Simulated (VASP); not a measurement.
Computed with LDA (Ceperley-Alder, Perdew-Zunger) with spin-orbit coupling, VASP's LDA PAW potentials (set 64) (plane waves; VASP 6.6.1).

Input for VASP

File POSCAR:
```
Mn(GaS2)2
1.0
 -2.7263550000   2.7263550000   5.1436300000
  2.7263550000  -2.7263550000   5.1436300000
  2.7263550000   2.7263550000  -5.1436300000
Mn Ga S
1 2 4
Direct
  0.2500000000   0.7500000000   0.5000000000
  0.7500000000   0.2500000000   0.5000000000
  0.5000000000   0.5000000000   0.0000000000
  0.3792300000   0.8791800000   0.0205100000
  0.1208200000   0.1413300000   0.5000500000
  0.8586700000   0.3587200000   0.9794900000
  0.6412800000   0.6207700000   0.4999500000
```

**INCAR**
```
SYSTEM = Mn(GaS2)2
PREC = Accurate
ENCUT = 300
EDIFF = 1E-6
NELM = 100
ALGO = Normal
LREAL = .FALSE.
LASPH = .TRUE.
ISMEAR = -1
SIGMA = 0.01
LMAXMIX = 4
LWAVE = .FALSE.
LCHARG = .FALSE.
ISIF = 2
LSORBIT = .TRUE.
LNONCOLLINEAR = .TRUE.
GGA_COMPAT = .FALSE.
LORBIT = 11
ISYM = 0
```

File KPOINTS:
```
Automatic mesh
0
Gamma
3 3 3
0 0 0
```

POTCAR, in this order: Mn_pv Ga_d S (LDA.64 set). Program: vasp_ncl. The INCAR's line for the spin-polarised start is left out here.

Output of the run:

**OUTCAR**
```
 ion  position               nearest neighbor table
   1  0.250  0.750  0.500-   6 2.42   5 2.42   7 2.42   4 2.42
   2  0.750  0.250  0.500-   6 2.29   5 2.29   4 2.29   7 2.29
   3  0.500  0.500  0.000-   4 2.28   7 2.28   5 2.28   6 2.28
   4  0.379  0.879  0.021-   3 2.28   2 2.29   1 2.42
   5  0.121  0.141  0.500-   3 2.28   2 2.29   1 2.42
   6  0.859  0.359  0.979-   3 2.28   2 2.29   1 2.42
   7  0.641  0.621  0.500-   3 2.28   2 2.29   1 2.42
 Subroutine IBZKPT returns following result:
 Found     27 irreducible k-points:

 Following reciprocal coordinates:
            Coordinates               Weight
  0.000000  0.000000  0.000000      1.000000
  0.333333  0.000000  0.000000      1.000000
 -0.333333  0.000000  0.000000      1.000000
  0.000000  0.333333  0.000000      1.000000
  0.000000 -0.333333  0.000000      1.000000
  0.000000  0.333333 -0.333333      1.000000
  0.000000 -0.333333  0.333333      1.000000
  0.333333  0.000000 -0.333333      1.000000
 -0.333333  0.000000  0.333333      1.000000
  0.333333  0.333333  0.000000      1.000000
 -0.333333 -0.333333  0.000000      1.000000
  0.000000 -0.333333 -0.333333      1.000000
  0.000000  0.333333  0.333333      1.000000
  0.333333  0.333333  0.333333      1.000000
 -0.333333 -0.333333 -0.333333      1.000000
 -0.333333  0.000000 -0.333333      1.000000
  0.333333  0.000000  0.333333      1.000000
 -0.333333  0.333333  0.000000      1.000000
  0.333333 -0.333333  0.000000      1.000000
  0.000000  0.000000 -0.333333      1.000000
  0.000000  0.000000  0.333333      1.000000
 -0.333333  0.333333  0.333333      1.000000
  0.333333 -0.333333 -0.333333      1.000000
 -0.333333  0.333333 -0.333333      1.000000
  0.333333 -0.333333  0.333333      1.000000
 -0.333333 -0.333333  0.333333      1.000000
  0.333333  0.333333 -0.333333      1.000000
   k-points           NKPTS =     27   k-points in BZ     NKDIM =     27   number of bands    NBANDS=     78
   number of dos      NEDOS =    301   number of ions     NIONS =      7
   total plane-waves  NPLWV =  46656
   dimension x,y,z NGX =    36 NGY =   36 NGZ =   36
   dimension x,y,z NGXF=    72 NGYF=   72 NGZF=   72
   ions per type =               1   2   4
   PREC   = accura    normal or accurate (medium, high low for compatibility)
   ISTART =      0    job   : 0-new  1-cont  2-samecut
   ICHARG =      2    charge: 1-file 2-atom 10-const
   ISPIN  =      1    spin polarized calculation?
   LNONCOLLINEAR =      T non collinear calculations
   LSORBIT =      T    spin-orbit coupling
   INIWAV =      1    electr: 0-lowe 1-rand  2-diag
   ENCUT  =  300.0 eV  22.05 Ry    4.70 a.u.   9.08  9.08  9.08*2*pi/ulx,y,z
   NELM   =    100;   NELMIN=  2; NELMDL= -5     # of ELM steps
   EDIFF  = 0.1E-05   stopping-criterion for ELM
   LREAL  =      F    real-space projection
   NLSPLINE    = F    spline interpolate recip. space projectors
   LMAXMIX     =    4 max onsite mixed and CHGCAR
   VOSKOWN=      0    Vosko Wilk Nusair interpolation
   EDIFFG = 0.1E-04   stopping-criterion for IOM
   NSW    =      0    number of steps for IOM
   NBLOCK =      1;   KBLOCK =      1    inner block; outer block
   IBRION =     -1    ionic relax: 0-MD 1-quasi-New 2-CG
   NFREE  =      0    steps in history (QN), initial steepest desc. (CG)
   ISIF   =      2    stress and relaxation
   ISYM   =      0    0-nonsym 1-usesym 2-fastsym
   TEIN   =    0.0    initial temperature
   TEBEG  =    0.0;   TEEND  =   0.0 temperature during run
   SMASS  =  -3.00    Nose mass-parameter (am)
   PSTRESS=    0.0 pullay stress
   NELECT =      63.0000    total number of electrons
   EFERMI =   0.00;   METHOD = LEGACY
   ISMEAR =    -1;   SIGMA  =   0.01  broadening in eV -4-tet -1-fermi 0-gaus
   IALGO  =     38    algorithm
...
```

### OSZICAR
```
       N       E                     dE             d eps       ncg     rms          rms(c)
DAV:   1     0.582155656622E+03    0.58216E+03   -0.21569E+04  4770   0.150E+03
DAV:   2     0.660503142931E+02   -0.51611E+03   -0.48994E+03  4696   0.486E+02
DAV:   3    -0.330084401093E+02   -0.99059E+02   -0.94308E+02  5026   0.167E+02
DAV:   4    -0.418880960884E+02   -0.88797E+01   -0.87680E+01  5450   0.539E+01
DAV:   5    -0.422594264094E+02   -0.37133E+00   -0.36946E+00  5992   0.107E+01    0.157E+01
DAV:   6    -0.407174520283E+02    0.15420E+01   -0.17661E+01  5644   0.429E+01    0.181E+01
DAV:   7    -0.397931580938E+02    0.92429E+00   -0.78472E+00  4924   0.291E+01    0.946E+00
DAV:   8    -0.398701028499E+02   -0.76945E-01   -0.11753E+00  5250   0.557E+00    0.475E+00
DAV:   9    -0.398038268192E+02    0.66276E-01   -0.18507E-01  5284   0.491E+00    0.138E+00
DAV:  10    -0.398153425722E+02   -0.11516E-01   -0.59759E-02  5070   0.217E+00    0.530E-01
DAV:  11    -0.398149086161E+02    0.43396E-03   -0.59864E-03  5444   0.648E-01    0.236E-01
DAV:  12    -0.398149883191E+02   -0.79703E-04   -0.98904E-04  5486   0.346E-01    0.122E-01
DAV:  13    -0.398149951430E+02   -0.68239E-05   -0.26638E-04  5862   0.182E-01    0.768E-02
DAV:  14    -0.398150036926E+02   -0.85496E-05   -0.46472E-05  5152   0.138E-01    0.298E-02
DAV:  15    -0.398150054413E+02   -0.17487E-05   -0.15517E-05  6586   0.899E-02    0.913E-03
DAV:  16    -0.398150063104E+02   -0.86908E-06   -0.99213E-06  5350   0.215E-02
   1 F= -.39815006E+02 E0= -.39815006E+02  d E =-.157644E-12  mag=     0.0014    -0.0004     4.9982
```

File OUTCAR:
```
------------------------ aborting loop because EDIFF is reached ----------------------------------------
  FORCE on cell =-STRESS in cart. coord.  units (eV):
  Direction    XX          YY          ZZ          XY          YZ          ZX
  --------------------------------------------------------------------------------------
  Total       -3.7631614     -3.7631464     -3.6711369      0.0000244     -0.0000349      0.0000293
  in kB      -39.4247458    -39.4245891    -38.4606521      0.0002557     -0.0003652      0.0003068
  external PRESSURE =     -39.1033290 kB  Pullay stress =       0.0000000 kB
  volume of cell :      152.93
      direct lattice vectors                 reciprocal lattice vectors
    -2.726355000  2.726355000  5.143630000     0.000000000  0.183395046  0.097207614
     2.726355000 -2.726355000  5.143630000     0.183395046  0.000000000  0.097207614
     2.726355000  2.726355000 -5.143630000     0.183395046  0.183395046  0.000000000
 POSITION                                       TOTAL-FORCE (eV/Angst)
 -----------------------------------------------------------------------------------
      2.72635      0.00000      2.57181        -0.000003     -0.000002     -0.000004
      0.00000      2.72635      2.57181         0.000009      0.000010      0.000011
      0.00000      0.00000      5.14363         0.000008      0.000008      0.000007
      1.41896     -1.30712      6.36730        -0.215851     -0.191150      0.187242
      1.41923      1.30740     -1.22367        -0.191151      0.215828     -0.187255
      1.30740      4.03348      1.22367         0.215841      0.191147      0.187253
      1.30712      1.41896      3.91996         0.191146     -0.215840     -0.187254
 -----------------------------------------------------------------------------------
    total drift:                               -0.000006     -0.000006     -0.000010
  FREE ENERGIE OF THE ION-ELECTRON SYSTEM (eV)
  ---------------------------------------------------
  free  energy   TOTEN  =       -39.8150063104 eV

  energy  without entropy=      -39.8150063104  energy(sigma->0) =      -39.81500631

 total charge

# of ion       s       p       d       tot
------------------------------------------
    1        0.269   6.215   4.938  11.421
    2        0.837   0.791  10.060  11.688
    3        0.837   0.800  10.063  11.700
    4        1.334   2.387   0.000   3.721
    5        1.334   2.387   0.000   3.721
    6        1.334   2.387   0.000   3.721
    7        1.334   2.387   0.000   3.721
--------------------------------------------------
tot          7.277  17.356  25.062  49.695

 magnetization (x)

# of ion       s       p       d       tot
------------------------------------------
    1        0.000   0.000   0.001   0.001
    2        0.000   0.000   0.000   0.000
    3        0.000   0.000   0.000   0.000
    4        0.000   0.000   0.000   0.000
    5       -0.000  -0.000   0.000  -0.000
    6       -0.000  -0.000   0.000  -0.000
    7        0.000   0.000   0.000   0.000
--------------------------------------------------
tot          0.000   0.000   0.001   0.001

 magnetization (y)

# of ion       s       p       d       tot
------------------------------------------
    1       -0.000  -0.000  -0.000  -0.000
    2       -0.000  -0.000  -0.000  -0.000
    3       -0.000  -0.000  -0.000  -0.000
    4        0.000   0.000   0.000   0.000
    5        0.000   0.000   0.000   0.000
    6       -0.000  -0.000   0.000  -0.000
    7       -0.000  -0.000   0.000  -0.000
--------------------------------------------------
tot         -0.000  -0.000  -0.000  -0.000

 magnetization (z)

# of ion       s       p       d       tot
------------------------------------------
    1        0.026   0.051   4.065   4.142
    2        0.014   0.020   0.007   0.041
    3        0.013   0.017   0.007   0.037
    4        0.004   0.041   0.000   0.045
    5        0.004   0.041   0.000   0.045
    6        0.004   0.041   0.000   0.045
    7        0.004   0.041   0.000   0.045
--------------------------------------------------
tot          0.071   0.252   4.079   4.402

 Ion:    1  E_soc:     -0.0285738

 Ion:    2  E_soc:     -0.0114304

 Ion:    3  E_soc:     -0.0114538

 Ion:    4  E_soc:     -0.0019826

 Ion:    5  E_soc:     -0.0019826

 Ion:    6  E_soc:     -0.0019826

 Ion:    7  E_soc:     -0.0019826
```
(Selected blocks of OUTCAR.)

At this cut-off the stress carries a Pulay error, which pulls relaxed volumes low. The run starts from a moment of 4 μB on Mn along z and none on the other atoms. With one Mn per cell, all Mn moments are held parallel (ferromagnetic); antiferromagnetic orders need a larger cell and weren't tried here.

The structure comes from a computed database's Ga2MnS4 entry (I-4); how it stands against other phases isn't given here. The cell was not relaxed at this level. The k-mesh is coarse (spacing up to 0.54 per Å, 2π included), so the numbers may not be converged in it. The run is one of a series of settings (GGA_COMPAT = .FALSE., ISPIN removed, ISYM = 0, LNONCOLLINEAR = .TRUE., LSORBIT = .TRUE., another spin-polarised start, program vasp_ncl against the base run), some of them coarse on purpose.
